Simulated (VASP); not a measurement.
Calculation: PBE GGA, VASP's PBE PAW potentials (set 64) (plane waves; VASP 6.6.1).

Input for VASP

File POSCAR:
```
Mg2Sn
1
   -0.0000000000     3.1563222266     3.1563222266
    3.1563222266    -0.0000000000     3.1563222266
    3.1563222266     3.1563222266     0.0000000000
Mg Sn
2 1
Direct
  0.2500000000   0.2500000000   0.2500000000
  0.7500000000   0.7500000000   0.7500000000
  0.0000000000   0.0000000000   0.0000000000
```

### INCAR
```
SYSTEM = Mg2Sn
PREC = Accurate
ENCUT = 480
EDIFF = 1E-7
NELM = 100
ALGO = Normal
LREAL = .FALSE.
LASPH = .TRUE.
ISMEAR = 1
SIGMA = 0.1
GGA = PE
LMAXMIX = 4
LWAVE = .FALSE.
LCHARG = .FALSE.
ISIF = 3
IBRION = 2
NSW = 40
EDIFFG = -0.01
PSTRESS = 150
```

### KPOINTS
```
Automatic mesh
0
Gamma
8 8 8
0 0 0
```

POTCAR, in this order: Mg Sn_d (PBE.64 set). Program: vasp_std.

What VASP printed:

### OSZICAR
```
       N       E                     dE             d eps       ncg     rms          rms(c)
DAV:   1     0.906968240675E+02    0.90697E+02   -0.84596E+03   754   0.146E+03
DAV:   2    -0.695803755322E+00   -0.91393E+02   -0.89722E+02   769   0.313E+02
DAV:   3    -0.694047151209E+01   -0.62447E+01   -0.62014E+01   964   0.816E+01
DAV:   4    -0.708935012401E+01   -0.14888E+00   -0.14886E+00   892   0.141E+01
DAV:   5    -0.709539353700E+01   -0.60434E-02   -0.60469E-02  1032   0.259E+00    0.382E+00
DAV:   6    -0.688046950184E+01    0.21492E+00   -0.18875E-01   914   0.211E+00    0.222E+00
DAV:   7    -0.680992658003E+01    0.70543E-01   -0.19708E-01   844   0.343E+00    0.434E-01
DAV:   8    -0.681082702357E+01   -0.90044E-03   -0.10674E-02   909   0.135E+00    0.169E-01
DAV:   9    -0.681103455702E+01   -0.20753E-03   -0.59717E-04   919   0.312E-01    0.245E-02
DAV:  10    -0.681103368211E+01    0.87491E-06   -0.51161E-05   875   0.575E-02    0.809E-03
DAV:  11    -0.681103504445E+01   -0.13623E-05   -0.87204E-06   864   0.311E-02    0.371E-03
DAV:  12    -0.681103517978E+01   -0.13533E-06   -0.43274E-07   987   0.640E-03    0.145E-03
DAV:  13    -0.681103545336E+01   -0.27359E-06   -0.87143E-08   608   0.388E-03    0.169E-04
DAV:  14    -0.681103547049E+01   -0.17130E-07   -0.69931E-09   497   0.126E-03
   1 F= -.92321345E+00 E0= -.92333153E+00  d E =-.923213E+00
```

### OUTCAR
```
------------------------ aborting loop because EDIFF is reached ----------------------------------------
  FORCE on cell =-STRESS in cart. coord.  units (eV):
  Direction    XX          YY          ZZ          XY          YZ          ZX
  --------------------------------------------------------------------------------------
  Total        5.8913432      5.8913432      5.8913432      0.0000000      0.0000000      0.0000000
  in kB      150.0897070    150.0897070    150.0897070      0.0000000      0.0000000      0.0000000
  external PRESSURE =       0.0897070 kB  Pullay stress =     150.0000000 kB
  volume of cell :       62.89
      direct lattice vectors                 reciprocal lattice vectors
     0.000000000  3.156322227  3.156322227    -0.158412217  0.158412217  0.158412217
     3.156322227  0.000000000  3.156322227     0.158412217 -0.158412217  0.158412217
     3.156322227  3.156322227  0.000000000     0.158412217  0.158412217 -0.158412217
  FREE ENERGIE OF THE ION-ELECTRON SYSTEM (eV)
  ---------------------------------------------------
  free  energy   TOTEN  =        -6.8110354705 eV

  energy  without entropy=       -6.8113897032  energy(sigma->0) =       -6.81115355
  enthalpy is  TOTEN    =        -0.9232134549 eV   P V=        5.8878220156

 reached required accuracy - stopping structural energy minimisation
```
(Selected blocks of OUTCAR.)

The compound is Mg2Sn in the antifluorite structure. It was relaxed first under an external pressure of 15 GPa.
